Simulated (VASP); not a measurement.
# From one sheet to two: 2H-WTe2 monolayer

What are the lattice, gap and band positions of 2H-WTe2 monolayer, and what does a second sheet change?

Calculated with VASP 6.6.1; PBE with D3(BJ), no spin polarisation; plane waves and PAW (W, Te), in the first sound run; inputs show where later runs differ.

## (1) The starting structure

The cell holds 3 atoms: 1 W and 2 Te. Cell: a = 3.550 Å, b = 3.550 Å, c = 22.000 Å, α = 90.0°, β = 90.0°, γ = 120.0°. Vacuum lies along c.

## (2) Relaxing the monolayer

The sheet's cell relaxes in its plane with the atoms, while the vacuum is kept.

The input, INCAR:

```
SYSTEM = Te2W
PREC = Normal
ENCUT = 350
EDIFF = 1E-06
NELM = 120
ISMEAR = 0
SIGMA = 0.03
LREAL = .FALSE.
ALGO = Normal
GGA = PE
IVDW = 12
NBANDS = 15
LASPH = .TRUE.
LORBIT = 11
LWAVE = .FALSE.
LCHARG = .FALSE.
KPAR = 4
IBRION = 2
NSW = 50
ISIF = 3
EDIFFG = -0.015
POTIM = 0.4
IDIPOL = 3
LDIPOL = .TRUE.
DIPOL = 0.5 0.5 0.5
LATTICE_CONSTRAINTS = .TRUE. .TRUE. .FALSE.
```

The input, POSCAR:

```
Te2W
1.0
    3.5500000000      0.0000000000      0.0000000000
   -1.7750000000      3.0743901834      0.0000000000
    0.0000000000      0.0000000000     22.0000000000
W Te
1 2
Direct
    0.3333333333      0.6666666667      0.5000000000
    0.6666666667      0.3333333333      0.4179545455
    0.6666666667      0.3333333333      0.5820454545
```

The input, KPOINTS:

```
Automatic mesh
0
Gamma
12 12 1
0 0 0
```

PAW data sets: W and Te (PBE family, release 64).

Run with:

```console
> mpirun -np 4 vasp_std
```

Output:

```text
[banner, memory and clock lines left out]
running    4 mpi-ranks, on    1 nodes
 distrk:  each k-point on    1 cores,    4 groups
 distr:  one band on    1 cores,    1 groups

 POSCAR found type information on POSCAR W Te
 POSCAR found :  2 types and       3 ions
 LDA part: xc-table for (Slater+PW92), standard interpolation
 POSCAR, INCAR and KPOINTS ok, starting setup
 FFT: planning ... GRIDC
 FFT: planning ... GRID_SOFT
 FFT: planning ... GRID
 WAVECAR not read
 entering main loop
       N       E                     dE             d eps       ncg     rms          rms(c)
DAV:   1     0.919404748655E+02    0.91940E+02   -0.47364E+03   570   0.636E+02
DAV:   2    -0.100233880852E+02   -0.10196E+03   -0.93970E+02   869   0.132E+02
DAV:   3    -0.199317645451E+02   -0.99084E+01   -0.97675E+01   808   0.491E+01
DAV:   4    -0.202225091913E+02   -0.29074E+00   -0.28965E+00   786   0.106E+01
DAV:   5    -0.202294003515E+02   -0.68912E-02   -0.68901E-02   893   0.147E+00    0.193E+01
DAV:   6    -0.196958926464E+02    0.53351E+00   -0.18093E+00   817   0.806E+00    0.896E+00
DAV:   7    -0.196116568917E+02    0.84236E-01   -0.12839E+00   703   0.745E+00    0.438E+00
DAV:   8    -0.194826746714E+02    0.12898E+00   -0.22627E-01   710   0.356E+00    0.887E-01
DAV:   9    -0.194808370146E+02    0.18377E-02   -0.59908E-02   738   0.142E+00    0.330E-01
DAV:  10    -0.194791747459E+02    0.16623E-02   -0.38130E-03   752   0.429E-01    0.268E-01
DAV:  11    -0.194786963516E+02    0.47839E-03   -0.63316E-04   759   0.144E-01    0.164E-01
DAV:  12    -0.194786072566E+02    0.89095E-04   -0.37111E-04   740   0.118E-01    0.817E-02
DAV:  13    -0.194786297252E+02   -0.22469E-04   -0.17325E-04   745   0.672E-02    0.282E-02
DAV:  14    -0.194788234792E+02   -0.19375E-03   -0.43643E-05   605   0.337E-02    0.271E-02
DAV:  15    -0.194789530210E+02   -0.12954E-03   -0.17406E-05   668   0.216E-02    0.251E-02
DAV:  16    -0.194790563511E+02   -0.10333E-03   -0.89661E-06   675   0.151E-02    0.644E-03
DAV:  17    -0.194790774794E+02   -0.21128E-04   -0.77065E-07   690   0.493E-03    0.530E-03
DAV:  18    -0.194791055058E+02   -0.28026E-04   -0.21051E-06   595   0.749E-03    0.326E-03
DAV:  19    -0.194791075514E+02   -0.20456E-05   -0.13005E-07   593   0.310E-03    0.247E-03
DAV:  20    -0.194791083642E+02   -0.81277E-06   -0.35672E-08   530   0.970E-04
   1 F= -.20624529E+02 E0= -.20624529E+02  d E =-.206245E+02
 curvature:   0.00 expect dE= 0.000E+00 dE for cont linesearch  0.000E+00
 trial: gam= 0.00000 g(F)=  0.500E-04 g(S)=  0.271E-01 ort = 0.000E+00 (trialstep = 0.100E+01)
 search vector abs. value=  0.272E-01
 bond charge predicted
       N       E                     dE             d eps       ncg     rms          rms(c)
DAV:   1    -0.194840920098E+02   -0.49845E-02   -0.10954E+00   584   0.586E+00    0.152E+00
DAV:   2    -0.194647760870E+02    0.19316E-01   -0.31137E-02   724   0.107E+00    0.810E-01
DAV:   3    -0.194572591994E+02    0.75169E-02   -0.11451E-02   738   0.535E-01    0.202E-01
DAV:   4    -0.194562697097E+02    0.98949E-03   -0.18176E-03   675   0.210E-01    0.153E-01
DAV:   5    -0.194562128378E+02    0.56872E-04   -0.33526E-04   724   0.113E-01    0.791E-02
DAV:   6    -0.194561972264E+02    0.15611E-04   -0.67786E-05   780   0.575E-02    0.126E-02
DAV:   7    -0.194561960771E+02    0.11493E-05   -0.70680E-06   765   0.184E-02    0.450E-03
DAV:   8    -0.194561953420E+02    0.73514E-06   -0.11886E-06   565   0.633E-03
   2 F= -.20633385E+02 E0= -.20633385E+02  d E =-.885608E-02
[...]
3 F= -.20634718E+02 E0= -.20634718E+02  d E =-.101895E-01
[...]
4 F= -.20636904E+02 E0= -.20636904E+02  d E =-.218589E-02
 trial-energy change:   -0.002186  1 .order   -0.002191   -0.002718   -0.001663
 step:   2.5629(harm=  2.4422)  dis= 0.01882  next Energy=   -20.638297 (dE=-0.358E-02)
 bond charge predicted
       N       E                     dE             d eps       ncg     rms          rms(c)
DAV:   1    -0.194659821432E+02    0.43538E-03   -0.15739E-01   577   0.217E+00    0.200E-01
DAV:   2    -0.194652901037E+02    0.69204E-03   -0.71457E-03   696   0.563E-01    0.151E-01
DAV:   3    -0.194650172028E+02    0.27290E-03   -0.36916E-04   710   0.124E-01    0.995E-02
DAV:   4    -0.194648472282E+02    0.16997E-03   -0.27953E-04   668   0.903E-02    0.781E-02
DAV:   5    -0.194648121621E+02    0.35066E-04   -0.57500E-05   829   0.388E-02    0.601E-02
DAV:   6    -0.194648021827E+02    0.99793E-05   -0.26071E-05   703   0.263E-02    0.133E-02
DAV:   7    -0.194648023229E+02   -0.14019E-06   -0.26973E-06   703   0.128E-02
   5 F= -.20638223E+02 E0= -.20638223E+02  d E =-.350506E-02
 curvature:  -1.35 expect dE=-0.103E-04 dE for cont linesearch -0.586E-05
 trial: gam= 0.00000 g(F)=  0.173E-05 g(S)=  0.593E-05 ort =-0.118E-03 (trialstep = 0.127E+01)
 search vector abs. value=  0.766E-05
 reached required accuracy - stopping structural energy minimisation
```

Elapsed: 30 s, on 4 MPI ranks of AMD EPYC 7R43, shared host; peak memory 0.71 GiB.

The logs omit lines about the potential files and the build; timing stands in the text.

From OUTCAR (step 2):

```text
ion  position               nearest neighbor table
   1  0.333  0.667  0.500-   2 2.73   3 2.73   2 2.73   3 2.73   2 2.73   3 2.73
   2  0.667  0.333  0.418-   1 2.73   1 2.73   1 2.73   3 3.61
   3  0.667  0.333  0.582-   1 2.73   1 2.73   1 2.73   2 3.61

  LATTYP: Found a hexagonal cell.
 ALAT       =     3.5500000000
 C/A-ratio  =     6.1971830986

 Subroutine GETGRP returns: Found 12 space group operations
 (whereof 12 operations were pure point group operations)

The static configuration has the point symmetry D_3h.

 Found     19 irreducible k-points:

   k-points           NKPTS =     19   k-points in BZ     NKDIM =     19   number of bands    NBANDS=     15

   dimension x,y,z NGX =    16 NGY =   16 NGZ =  108
   dimension x,y,z NGXF=    32 NGYF=   32 NGZF=  216

   ENCUT  =  350.0 eV  25.72 Ry    5.07 a.u.   5.42  5.42 33.56*2*pi/ulx,y,z

   NELECT =      18.0000    total number of electrons

 k-points in reciprocal lattice and weights: Automatic mesh
   0.00000000  0.00000000  0.00000000       0.007
   0.08333333  0.00000000  0.00000000       0.042
   0.16666667  0.00000000  0.00000000       0.042
   0.25000000  0.00000000  0.00000000       0.042
   0.33333333  0.00000000  0.00000000       0.042
   0.41666667 -0.00000000  0.00000000       0.042
   0.50000000  0.00000000  0.00000000       0.021
   0.08333333  0.08333333  0.00000000       0.042
   0.16666667  0.08333333  0.00000000       0.083
[...]
0.33333333  0.25000000  0.00000000       0.083
   0.33333333  0.33333333  0.00000000       0.014

 Edisp (eV)   -1.17049

 dipolmoment           0.000000      0.000000      0.000000 electrons x Angstroem

 average (electrostatic) potential at core
       1 -46.4572       2 -95.1141       3 -95.1141

 E-fermi :  -0.6811

 k-point     1 :       0.0000    0.0000    0.0000
  band No.  band energies     occupation
    ...
      5      -2.6235      2.00000
      6      -2.6235      2.00000
      7      -1.6986      2.00000
      8      -1.6986      2.00000
      9      -1.5170      2.00000
     10       2.3703      0.00000
     11       2.3703      0.00000
     12       2.6366      0.00000
     13       2.6366      0.00000
     14       3.0196      0.00000
    ...

 k-point     2 :       0.0833    0.0000    0.0000
  band No.  band energies     occupation
    ...
      5      -2.8939      2.00000
      6      -2.5356      2.00000
      7      -1.8488      2.00000
      8      -1.7112      2.00000
      9      -1.5164      2.00000
     10       1.9889      0.00000
     11       2.0021      0.00000
     12       2.4225      0.00000
     13       2.4834      0.00000
     14       3.2480      0.00000
    ...

 k-point     3 :       0.1667    0.0000    0.0000
  band No.  band energies     occupation
    ...
      5      -3.4704      2.00000
      6      -2.2888      2.00000
      7      -2.2108      2.00000
      8      -1.9178      2.00000
      9      -1.5838      2.00000
     10       1.1402      0.00000
     11       1.5337      0.00000
     12       1.9437      0.00000
     13       2.7270      0.00000
     14       3.5627      0.00000
    ...

 Edisp (eV)   -1.17342

  Total       0.01518     0.01518    -0.06436     0.00000     0.00000     0.00000
  in kB       0.10414     0.10414    -0.44157     0.00000     0.00000     0.00000
  external pressure =       -0.08 kB  Pullay stress =        0.00 kB

  energy-cutoff  :      350.00
  volume of cell :      233.54
      direct lattice vectors                 reciprocal lattice vectors
     3.501082741  0.000000000  0.000000000     0.285625926  0.164906205  0.000000000
    -1.750541370  3.032026594  0.000000000    -0.000000000  0.329812411  0.000000000
     0.000000000  0.000000000 22.000000000     0.000000000  0.000000000  0.045454545

 POSITION                                       TOTAL-FORCE (eV/Angst)
 -----------------------------------------------------------------------------------
     -0.00000      2.02135     11.00000        -0.000000      0.000000      0.000000
      1.75054      1.01068      9.17691         0.000000     -0.000000      0.004737
      1.75054      1.01068     12.82309         0.000000      0.000000     -0.004737
 -----------------------------------------------------------------------------------
    total drift:                               -0.000000      0.000000      0.000000

  FREE ENERGIE OF THE ION-ELECTRON SYSTEM (eV)
  ---------------------------------------------------
  free  energy   TOTEN  =       -20.6382232403 eV

  energy  without entropy=      -20.6382232403  energy(sigma->0) =      -20.63822324

 reached required accuracy - stopping structural energy minimisation

 vacuum level on the upper side and lower side of the slab         3.767         3.767

 total charge
# of ion       s       p       d       tot
------------------------------------------
    1        0.512   0.527   4.171   5.210
    2        1.381   2.001   0.068   3.449
    3        1.381   2.001   0.068   3.449
--------------------------------------------------
tot          3.273   4.529   4.306  12.109

[... 3 further parts left out ...]
```

CONTCAR:

```
Te2W
   1.00000000000000
     3.5010827409428180    0.0000000000000000    0.0000000000000000
    -1.7505413704714090    3.0320265943744094    0.0000000000000000
     0.0000000000000000    0.0000000000000000   22.0000000000000000
  W               Te
     1     2
Direct
     0.3333333332999970    0.6666666667000030    0.5000000000000000
     0.6666666667000030    0.3333333332999970    0.4171321141559918
     0.6666666667000030    0.3333333332999970    0.5828678858440082
```

This run has no spin polarisation, although W can carry a moment. The gap is read on the k-mesh alone, so it is an upper bound where the band edges lie off the mesh. The data set W keeps the semicore shell frozen, which is cheaper and a little less accurate. The run keeps the 12 symmetry operations of its start, so it cannot find a distortion of lower symmetry.

Step by step:

```csv
step,energy less that of the first step (eV),largest force (eV/Å),pressure (GPa),volume (Å³)
1,0.0000,0.0254,-0.49,240.11
2,-0.0089,0.2741,0.38,233.81
3,-0.0102,0.1931,0.14,235.45
4,-0.0124,0.1193,0.09,234.74
5,-0.0137,0.0047,-0.01,233.54
```

```csv
cell as run,before,after,change
a (Å),3.550,3.501,-1.4 %
b (Å),3.550,3.501,-1.4 %
```

The atoms that moved most (Å, along periodic axes as changes of fractional coordinates times the final cell, across vacuum about the mean position):

```csv
atom,dx,dy,dz,length
Te3,0.000,0.000,0.018,0.018
Te2,0.000,0.000,-0.018,0.018
```

Final coordinates:

```xyz
3
Lattice="3.5011 0.0000 0.0000 -1.7505 3.0320 0.0000 0.0000 0.0000 22.0000" Properties=species:S:1:pos:R:3
W     0.0000    2.0214   11.0000
Te    1.7505    1.0107    9.1769
Te    1.7505    1.0107   12.8231
```

Numbers from this step:

* electronic cycles: 48
* electrons: 18
* free energy (TOTEN): -20.64 eV
* Fermi energy: -0.6811 eV
* metallic: no
* dipole moment: 0, 0, 0 e·Å
* gap on the k-mesh: 1.208 eV
* least direct gap on the k-mesh: 1.208 eV

The run ended after 5 ionic steps, 0.014 eV below its first step, once forces and stress met EDIFFG = -0.015.

## (3) A second relaxation

The plane waves were chosen for the start cell, so the relaxation is repeated from its end.

Changes to INCAR since step 2:

```diff
@@ -18,3 +18,3 @@
 IBRION = 2
-NSW = 50
+NSW = 30
 ISIF = 3
```

The input, POSCAR:

```
Te2W
1.0
    3.5010827409      0.0000000000      0.0000000000
   -1.7505413705      3.0320265944      0.0000000000
    0.0000000000      0.0000000000     22.0000000000
W Te
1 2
Direct
    0.3333333333      0.6666666667      0.5000000000
    0.6666666667      0.3333333333      0.4171321142
    0.6666666667      0.3333333333      0.5828678858
```

KPOINTS is that of step 2.

Run with:

```console
> mpirun -np 4 vasp_std
```

Output:

```text
[... set-up lines as in an earlier step ...]
 entering main loop
       N       E                     dE             d eps       ncg     rms          rms(c)
DAV:   1     0.941131776608E+02    0.94113E+02   -0.47467E+03   570   0.634E+02
DAV:   2    -0.104219822997E+02   -0.10454E+03   -0.97758E+02   908   0.138E+02
DAV:   3    -0.199414265529E+02   -0.95194E+01   -0.94044E+01   815   0.485E+01
DAV:   4    -0.201929044481E+02   -0.25148E+00   -0.25074E+00   761   0.999E+00
DAV:   5    -0.201993316995E+02   -0.64273E-02   -0.64262E-02   886   0.148E+00    0.199E+01
DAV:   6    -0.196754457378E+02    0.52389E+00   -0.16020E+00   808   0.756E+00    0.921E+00
DAV:   7    -0.195865754966E+02    0.88870E-01   -0.12083E+00   710   0.712E+00    0.418E+00
DAV:   8    -0.194667360491E+02    0.11984E+00   -0.22092E-01   703   0.356E+00    0.869E-01
DAV:   9    -0.194651652182E+02    0.15708E-02   -0.56372E-02   752   0.137E+00    0.363E-01
DAV:  10    -0.194633671520E+02    0.17981E-02   -0.40510E-03   766   0.436E-01    0.224E-01
DAV:  11    -0.194628482750E+02    0.51888E-03   -0.72127E-04   759   0.154E-01    0.136E-01
DAV:  12    -0.194628054209E+02    0.42854E-04   -0.31041E-04   724   0.106E-01    0.816E-02
DAV:  13    -0.194628296824E+02   -0.24261E-04   -0.23015E-04   745   0.724E-02    0.229E-02
DAV:  14    -0.194630292218E+02   -0.19954E-03   -0.36669E-05   598   0.331E-02    0.191E-02
DAV:  15    -0.194631817947E+02   -0.15257E-03   -0.18527E-05   654   0.215E-02    0.231E-02
DAV:  16    -0.194632800585E+02   -0.98264E-04   -0.62609E-06   696   0.118E-02    0.563E-03
DAV:  17    -0.194633034753E+02   -0.23417E-04   -0.56085E-07   675   0.342E-03    0.396E-03
DAV:  18    -0.194633263298E+02   -0.22854E-04   -0.15618E-06   594   0.625E-03    0.307E-03
DAV:  19    -0.194633285390E+02   -0.22092E-05   -0.10712E-07   586   0.265E-03    0.256E-03
DAV:  20    -0.194633292988E+02   -0.75980E-06   -0.27446E-08   530   0.852E-04
   1 F= -.20636750E+02 E0= -.20636750E+02  d E =-.206368E+02
 curvature:   0.00 expect dE= 0.000E+00 dE for cont linesearch  0.000E+00
 trial: gam= 0.00000 g(F)=  0.161E-05 g(S)=  0.108E-06 ort = 0.000E+00 (trialstep = 0.100E+01)
 search vector abs. value=  0.172E-05
 reached required accuracy - stopping structural energy minimisation
```

It took 13 s on 4 MPI ranks; peak memory 0.68 GiB.

OUTCAR, selected parts (step 3):

```text
  LATTYP: Found a hexagonal cell.
 ALAT       =     3.5010827409
 C/A-ratio  =     6.2837703728

The static configuration has the point symmetry D_3h.

 Found     19 irreducible k-points:

   ENCUT  =  350.0 eV  25.72 Ry    5.07 a.u.   5.34  5.34 33.56*2*pi/ulx,y,z

   NELECT =      18.0000    total number of electrons

 E-fermi :  -0.6775

 k-point     1 :       0.0000    0.0000    0.0000
  band No.  band energies     occupation
    ...
      5      -2.6195      2.00000
      6      -2.6195      2.00000
      7      -1.6948      2.00000
      8      -1.6948      2.00000
      9      -1.5135      2.00000
     10       2.3740      0.00000
     11       2.3740      0.00000
     12       2.6403      0.00000
     13       2.6403      0.00000
     14       3.0304      0.00000
    ...

 k-point     2 :       0.0833   -0.0000    0.0000
  band No.  band energies     occupation
    ...
      5      -2.8899      2.00000
      6      -2.5315      2.00000
      7      -1.8450      2.00000
      8      -1.7074      2.00000
      9      -1.5127      2.00000
     10       1.9926      0.00000
     11       2.0059      0.00000
     12       2.4262      0.00000
     13       2.4871      0.00000
     14       3.2587      0.00000
    ...

 Edisp (eV)   -1.17342

  Total       0.00205     0.00205    -0.08303    -0.00000     0.00000     0.00000
  in kB       0.01406     0.01406    -0.56965    -0.00000     0.00000     0.00000
  external pressure =       -0.18 kB  Pullay stress =        0.00 kB

  energy-cutoff  :      350.00
  volume of cell :      233.54
      direct lattice vectors                 reciprocal lattice vectors
     3.501082741  0.000000000  0.000000000     0.285625926  0.164906205  0.000000000
    -1.750541370  3.032026594  0.000000000     0.000000000  0.329812411  0.000000000
     0.000000000  0.000000000 22.000000000     0.000000000  0.000000000  0.045454545

 POSITION                                       TOTAL-FORCE (eV/Angst)
 -----------------------------------------------------------------------------------
     -0.00000      2.02135     11.00000         0.000000      0.000000      0.000000
      1.75054      1.01068      9.17691        -0.000000      0.000000      0.004565
      1.75054      1.01068     12.82309         0.000000     -0.000000     -0.004565
 -----------------------------------------------------------------------------------
    total drift:                               -0.000000      0.000000      0.000000

  FREE ENERGIE OF THE ION-ELECTRON SYSTEM (eV)
  ---------------------------------------------------
  free  energy   TOTEN  =       -20.6367502164 eV

  energy  without entropy=      -20.6367502164  energy(sigma->0) =      -20.63675022

 vacuum level on the upper side and lower side of the slab         3.729         3.729

 total charge
# of ion       s       p       d       tot
------------------------------------------
    1        0.512   0.527   4.174   5.213
    2        1.381   2.001   0.068   3.449
    3        1.381   2.001   0.068   3.449
--------------------------------------------------
tot          3.273   4.529   4.309  12.112

[... 5 parts as in an earlier step ...]

[... 7 further parts left out ...]
```

Little changed from the start: no atom moved by 0.005 Å and no cell edge by 0.1 %.

This step gave:

* electronic cycles: 20
* Fermi energy: -0.6775 eV

The start already met the threshold, so nothing moved.

[end of part 1 of 5]

[Lines on the potential files, build, host, timing and source positions are cut from VASP's logs without a mark.]

[Logs are printed without paths, hosts, clocks, repeated set-up lines and the standing remarks that a program may print on its own settings, such as how far it seeks lower states.]

[Hosts, paths, dates, database ids (printed as entryN), source tags and the programs' standing remarks are cut or masked in the printed files.]

[Runs that stopped without an error message from VASP are left out.]

[In band tables of VASP the shares of atoms and orbitals are scaled to a sum of 1 inside the atoms' spheres.]
